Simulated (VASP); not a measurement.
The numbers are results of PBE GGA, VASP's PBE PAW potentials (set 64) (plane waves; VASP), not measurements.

VASP ran on this input.

### INCAR
```
SYSTEM = Be
PREC = Normal
ENCUT = 300
EDIFF = 1E-5
NELM = 100
ALGO = Fast
LREAL = Auto
ISMEAR = -1
SIGMA = 0.1034
GGA = PE
LWAVE = .FALSE.
LCHARG = .FALSE.
IBRION = 0
NSW = 50
POTIM = 1
ISYM = 0
TEBEG = 1200
TEEND = 1200
MDALGO = 2
SMASS = 1
ISIF = 2
NELMIN = 4
RANDOM_SEED = 432286 0 0
```

### POSCAR
```
Be
1
    2.2900000000    -3.9663960000     0.0000000000
    2.2900000000     3.9663960000     0.0000000000
    0.0000000000     0.0000000000     7.1600000000
Be
16
Direct
  0.1666660000   0.3333340000   0.1250000000
  0.1666660000   0.3333340000   0.6250000000
  0.1666660000   0.8333340000   0.1250000000
  0.1666660000   0.8333340000   0.6250000000
  0.6666660000   0.3333340000   0.1250000000
  0.6666660000   0.3333340000   0.6250000000
  0.6666660000   0.8333340000   0.1250000000
  0.6666660000   0.8333340000   0.6250000000
  0.3333340000   0.1666660000   0.3750000000
  0.3333340000   0.1666660000   0.8750000000
  0.3333340000   0.6666660000   0.3750000000
  0.3333340000   0.6666660000   0.8750000000
  0.8333340000   0.1666660000   0.3750000000
  0.8333340000   0.1666660000   0.8750000000
  0.8333340000   0.6666660000   0.3750000000
  0.8333340000   0.6666660000   0.8750000000
```

KPOINTS:
```
Automatic
0
gamma
 1 1 1
```

POTCAR, in this order: Be (PBE.64 set). Program: vasp_gam.

The resulting files:

### OSZICAR
```
...
       N       E                     dE             d eps       ncg     rms          rms(c)
DAV:   1    -0.575973091727E+02    0.22741E+00   -0.16777E-03    60   0.780E-01    0.575E-03
RMM:   2    -0.575973528088E+02   -0.43636E-04   -0.44179E-04    50   0.125E-01    0.469E-03
RMM:   3    -0.575973555656E+02   -0.27568E-05   -0.28939E-05    38   0.347E-02    0.339E-03
RMM:   4    -0.575973558520E+02   -0.28649E-06   -0.48898E-06    34   0.139E-02
     36 T=  1430. E= -.56763425E+02 F= -.57597356E+02 E0= -.57597356E+02  EK= 0.27719E+01 SP= -.27E+01 SK= 0.75E+00
       N       E                     dE             d eps       ncg     rms          rms(c)
DAV:   1    -0.573411949689E+02    0.25616E+00   -0.23120E-03    60   0.774E-01    0.464E-03
RMM:   2    -0.573412347410E+02   -0.39772E-04   -0.40420E-04    49   0.121E-01    0.363E-03
RMM:   3    -0.573412365482E+02   -0.18072E-05   -0.19064E-05    35   0.308E-02    0.252E-03
RMM:   4    -0.573412366395E+02   -0.91389E-07   -0.25648E-06    31   0.122E-02
     37 T=  1371. E= -.56763386E+02 F= -.57341237E+02 E0= -.57341237E+02  EK= 0.26577E+01 SP= -.28E+01 SK= 0.73E+00
       N       E                     dE             d eps       ncg     rms          rms(c)
DAV:   1    -0.570635801221E+02    0.27766E+00   -0.42850E-03    60   0.777E-01    0.820E-03
RMM:   2    -0.570636653328E+02   -0.85211E-04   -0.87924E-04    49   0.150E-01    0.516E-03
RMM:   3    -0.570636740715E+02   -0.87387E-05   -0.90526E-05    41   0.480E-02    0.354E-03
RMM:   4    -0.570636757755E+02   -0.17040E-05   -0.19962E-05    36   0.220E-02
     38 T=  1297. E= -.56763213E+02 F= -.57063676E+02 E0= -.57063676E+02  EK= 0.25139E+01 SP= -.29E+01 SK= 0.71E+00
       N       E                     dE             d eps       ncg     rms          rms(c)
DAV:   1    -0.567734534638E+02    0.29022E+00   -0.20882E-03    67   0.780E-01    0.627E-03
RMM:   2    -0.567735182259E+02   -0.64762E-04   -0.65687E-04    49   0.143E-01    0.537E-03
RMM:   3    -0.567735223158E+02   -0.40899E-05   -0.42444E-05    40   0.410E-02    0.415E-03
RMM:   4    -0.567735226509E+02   -0.33509E-06   -0.70463E-06    31   0.157E-02
     39 T=  1211. E= -.56762915E+02 F= -.56773523E+02 E0= -.56773522E+02  EK= 0.23487E+01 SP= -.30E+01 SK= 0.71E+00
       N       E                     dE             d eps       ncg     rms          rms(c)
DAV:   1    -0.564810839288E+02    0.29244E+00   -0.35354E-03    51   0.732E-01    0.695E-03
RMM:   2    -0.564811471882E+02   -0.63259E-04   -0.64400E-04    49   0.153E-01    0.541E-03
RMM:   3    -0.564811506949E+02   -0.35066E-05   -0.35805E-05    39   0.403E-02    0.367E-03
RMM:   4    -0.564811509628E+02   -0.26796E-06   -0.53710E-06    29   0.148E-02
     40 T=  1120. E= -.56762449E+02 F= -.56481151E+02 E0= -.56481151E+02  EK= 0.21725E+01 SP= -.32E+01 SK= 0.71E+00
       N       E                     dE             d eps       ncg     rms          rms(c)
DAV:   1    -0.561983060936E+02    0.28284E+00   -0.23652E-03    60   0.702E-01    0.632E-03
RMM:   2    -0.561983736922E+02   -0.67599E-04   -0.69193E-04    50   0.147E-01    0.569E-03
RMM:   3    -0.561983791401E+02   -0.54479E-05   -0.57799E-05    40   0.437E-02    0.453E-03
RMM:   4    -0.561983796612E+02   -0.52110E-06   -0.11125E-05    32   0.187E-02
     41 T=  1030. E= -.56761863E+02 F= -.56198380E+02 E0= -.56198379E+02  EK= 0.19975E+01 SP= -.33E+01 SK= 0.72E+00
       N       E                     dE             d eps       ncg     rms          rms(c)
DAV:   1    -0.559378246849E+02    0.26055E+00   -0.13546E-03    67   0.677E-01    0.769E-03
RMM:   2    -0.559378705378E+02   -0.45853E-04   -0.47631E-04    49   0.131E-01    0.660E-03
RMM:   3    -0.559378724549E+02   -0.19171E-05   -0.25992E-05    34   0.351E-02    0.417E-03
RMM:   4    -0.559378725153E+02   -0.60423E-07   -0.38575E-06    27   0.129E-02
     42 T=   948. E= -.56761201E+02 F= -.55937873E+02 E0= -.55937872E+02  EK= 0.18373E+01 SP= -.34E+01 SK= 0.74E+00
       N       E                     dE             d eps       ncg     rms          rms(c)
DAV:   1    -0.557121403059E+02    0.22573E+00   -0.15878E-03    67   0.660E-01    0.489E-03
RMM:   2    -0.557121894134E+02   -0.49108E-04   -0.50021E-04    49   0.132E-01    0.471E-03
RMM:   3    -0.557121915600E+02   -0.21465E-05   -0.23571E-05    35   0.351E-02    0.394E-03
RMM:   4    -0.557121915148E+02    0.45210E-07   -0.28919E-06    26   0.125E-02
     43 T=   880. E= -.56760538E+02 F= -.55712192E+02 E0= -.55712191E+02  EK= 0.17057E+01 SP= -.35E+01 SK= 0.77E+00
       N       E                     dE             d eps       ncg     rms          rms(c)
DAV:   1    -0.555326329441E+02    0.17956E+00   -0.11780E-03    76   0.635E-01    0.772E-03
RMM:   2    -0.555326889789E+02   -0.56035E-04   -0.57930E-04    50   0.121E-01    0.614E-03
RMM:   3    -0.555326937902E+02   -0.48113E-05   -0.52125E-05    39   0.388E-02    0.411E-03
RMM:   4    -0.555326944300E+02   -0.63976E-06   -0.10097E-05    30   0.173E-02
     44 T=   834. E= -.56759930E+02 F= -.55532694E+02 E0= -.55532694E+02  EK= 0.16163E+01 SP= -.37E+01 SK= 0.81E+00
       N       E                     dE             d eps       ncg     rms          rms(c)
DAV:   1    -0.554080190386E+02    0.12467E+00   -0.17586E-03    75   0.638E-01    0.422E-03
RMM:   2    -0.554080580870E+02   -0.39048E-04   -0.39666E-04    50   0.114E-01    0.454E-03
RMM:   3    -0.554080597508E+02   -0.16638E-05   -0.17834E-05    33   0.294E-02    0.372E-03
RMM:   4    -0.554080597198E+02    0.30977E-07   -0.19933E-06    27   0.115E-02
     45 T=   815. E= -.56759480E+02 F= -.55408060E+02 E0= -.55408059E+02  EK= 0.15801E+01 SP= -.38E+01 SK= 0.85E+00
       N       E                     dE             d eps       ncg     rms          rms(c)
DAV:   1    -0.553428934768E+02    0.65166E-01   -0.99792E-04    84   0.632E-01    0.563E-03
RMM:   2    -0.553429361091E+02   -0.42632E-04   -0.43445E-04    50   0.113E-01    0.440E-03
RMM:   3    -0.553429398952E+02   -0.37862E-05   -0.37866E-05    40   0.351E-02    0.307E-03
RMM:   4    -0.553429404581E+02   -0.56282E-06   -0.69507E-06    28   0.149E-02
     46 T=   828. E= -.56759241E+02 F= -.55342940E+02 E0= -.55342940E+02  EK= 0.16050E+01 SP= -.39E+01 SK= 0.89E+00
       N       E                     dE             d eps       ncg     rms          rms(c)
DAV:   1    -0.553373210133E+02    0.56189E-02   -0.58044E-04    83   0.652E-01    0.471E-03
RMM:   2    -0.553373550054E+02   -0.33992E-04   -0.34502E-04    50   0.107E-01    0.475E-03
RMM:   3    -0.553373569074E+02   -0.19020E-05   -0.19811E-05    29   0.294E-02    0.383E-03
RMM:   4    -0.553373569124E+02   -0.49396E-08   -0.26574E-06    26   0.120E-02
     47 T=   874. E= -.56759307E+02 F= -.55337357E+02 E0= -.55337356E+02  EK= 0.16945E+01 SP= -.40E+01 SK= 0.93E+00
       N       E                     dE             d eps       ncg     rms          rms(c)
DAV:   1    -0.553864349483E+02   -0.49078E-01   -0.58573E-04    83   0.685E-01    0.564E-03
RMM:   2    -0.553864678893E+02   -0.32941E-04   -0.33621E-04    50   0.109E-01    0.490E-03
RMM:   3    -0.553864698209E+02   -0.19315E-05   -0.17700E-05    29   0.287E-02    0.317E-03
RMM:   4    -0.553864700669E+02   -0.24608E-06   -0.23762E-06    26   0.119E-02
     48 T=   953. E= -.56759628E+02 F= -.55386470E+02 E0= -.55386469E+02  EK= 0.18475E+01 SP= -.42E+01 SK= 0.96E+00
       N       E                     dE             d eps       ncg     rms          rms(c)
DAV:   1    -0.554812990310E+02   -0.94829E-01   -0.37519E-04    84   0.734E-01    0.564E-03
RMM:   2    -0.554813449283E+02   -0.45897E-04   -0.46862E-04    50   0.114E-01    0.516E-03
RMM:   3    -0.554813489479E+02   -0.40196E-05   -0.40124E-05    40   0.355E-02    0.377E-03
RMM:   4    -0.554813495427E+02   -0.59482E-06   -0.72574E-06    30   0.154E-02
     49 T=  1062. E= -.56760213E+02 F= -.55481350E+02 E0= -.55481349E+02  EK= 0.20585E+01 SP= -.43E+01 SK= 0.98E+00
       N       E                     dE             d eps       ncg     rms          rms(c)
DAV:   1    -0.556099076960E+02   -0.12856E+00   -0.16220E-03    84   0.789E-01    0.652E-03
RMM:   2    -0.556099580447E+02   -0.50349E-04   -0.50906E-04    50   0.133E-01    0.590E-03
RMM:   3    -0.556099608925E+02   -0.28478E-05   -0.27256E-05    33   0.359E-02    0.425E-03
RMM:   4    -0.556099612511E+02   -0.35861E-06   -0.37494E-06    27   0.142E-02
     50 T=  1196. E= -.56760974E+02 F= -.55609961E+02 E0= -.55609961E+02  EK= 0.23184E+01 SP= -.45E+01 SK= 0.99E+00
```

OUTCAR:
```
------------------------ aborting loop because EDIFF is reached ----------------------------------------
  FORCE on cell =-STRESS in cart. coord.  units (eV):
  Direction    XX          YY          ZZ          XY          YZ          ZX
  --------------------------------------------------------------------------------------
  Total        9.1880344     14.7927758    -31.1060852      2.3537774     -0.9659591      0.0044963
  in kB      113.1771166    182.2156552   -383.1610618     28.9935504    -11.8985691      0.0553846
  external PRESSURE =     -29.2560967 kB  Pullay stress =       0.0000000 kB
  kinetic pressure (ideal gas correction) =     17.97 kB
  total pressure  =    -11.28 kB
  Total+kin.   124.729     194.612    -353.189      27.309     -11.350       5.768
  volume of cell :      130.07
      direct lattice vectors                 reciprocal lattice vectors
     2.290000000 -3.966396000  0.000000000     0.218340611 -0.126059022  0.000000000
     2.290000000  3.966396000  0.000000000     0.218340611  0.126059022  0.000000000
     0.000000000  0.000000000  7.160000000     0.000000000  0.000000000  0.139664804
 POSITION                                       TOTAL-FORCE (eV/Angst)
 -----------------------------------------------------------------------------------
      0.98320      0.44682      0.98018         0.741236      2.187439     -0.867361
      1.20853      0.66837      4.41936        -0.692184     -0.036728      0.895093
      2.29410      2.70325      1.16257         0.222530     -0.741957     -2.733682
      2.30880      2.72128      4.49646         0.044282     -0.729912     -0.191197
      2.42842     -1.13914      0.79319        -1.483797     -1.916462      1.254232
      2.27307     -1.47104      4.57086         0.351238      1.170065     -0.599132
      3.40462      0.50146      0.85645         0.268813      2.162354      1.044652
      3.41283      0.54338      4.42514        -0.007873      1.186623      0.604875
      1.23540     -0.56498      2.67677        -0.710631     -0.796262      0.084309
      1.30740     -0.58615      6.31080        -1.089510     -0.643707     -0.430076
      2.03293      1.23818      2.49488         2.404663      1.071548      1.267273
      2.38858      1.38184      6.34470        -0.823830     -0.725054     -0.315594
      2.24651     -2.27620      2.44075        -0.261002     -3.893018      1.158818
      2.31512     -2.90255      6.39247         0.009332      2.021291     -1.093439
      3.37614     -0.63817      2.62107         0.348028      0.233174      0.467866
      3.42435     -0.62635      6.29436         0.676035     -0.549189     -0.547567
 -----------------------------------------------------------------------------------
    total drift:                               -0.002670      0.000205     -0.000929
  FREE ENERGIE OF THE ION-ELECTRON SYSTEM (eV)
  ---------------------------------------------------
  free  energy   TOTEN  =       -55.6099612511 eV

  energy  without entropy=      -55.6099602262  energy(sigma->0) =      -55.60996074
  ENERGY OF THE ELECTRON-ION-THERMOSTAT SYSTEM (eV)
  ---------------------------------------------------
% ion-electron   TOTEN  =       -55.609961  see above
  kinetic energy EKIN   =         2.318398
  kin. lattice  EKIN_LAT=         0.000000  (temperature 1195.72 K)
  nose potential ES     =        -4.462242
  nose kinetic   EPS    =         0.992831
  ---------------------------------------------------
  total energy   ETOTAL =       -56.760974 eV
```
(Selected blocks of OUTCAR.)

**CONTCAR**
```
Be
   1.00000000000000
     2.2900000000000000   -3.9663960000000000    0.0000000000000000
     2.2900000000000000    3.9663960000000000    0.0000000000000000
     0.0000000000000000    0.0000000000000000    7.1600000000000001
  Be
    16
Direct
     0.1583471867366172    0.2709990421184741    0.1368963169740024
     0.1796180129531454    0.3481250226492538    0.6172283943014214
     0.1601252236915630    0.8416643698771905    0.1623703545173133
     0.1610617307338884    0.8471461722244134    0.6279972169386014
     0.6738217328647981    0.3866241045287450    0.1107803544552265
     0.6817418137600121    0.3108667194284949    0.6383882278979974
     0.6801527144841329    0.8065789703301183    0.1196155167624651
     0.6766613486497196    0.8136575586782422    0.6180361960248278
     0.3409596176981996    0.1985182867763235    0.3738505595224765
     0.3593488204732207    0.2115686969289963    0.8813960330102157
     0.2877866895961341    0.5999535972646859    0.3484473967682737
     0.3473296220756632    0.6957164300469583    0.8861308353888828
     0.7774401899839473    0.2035701756159748    0.3408873165107889
     0.8713771123562143    0.1395918539324819    0.8928034105477167
     0.8175964125965688    0.6567011232826976    0.3660713271195841
     0.8266317713461755    0.6687178763169491    0.8791005432602066
```

Γ alone is far too coarse a mesh for a metal in a cell of 16 atoms: energies, forces and stress are not converged, and the strongly uneven stress (-383 kB along z) comes mostly from this mesh. The 50 steps of 1 fs are also too few for thermal averages. At this cut-off the stress carries a Pulay error as well, which pulls relaxed volumes low.

The cell is a supercell, built from Be (hcp). Its lattice is the typed one, not relaxed at this level.
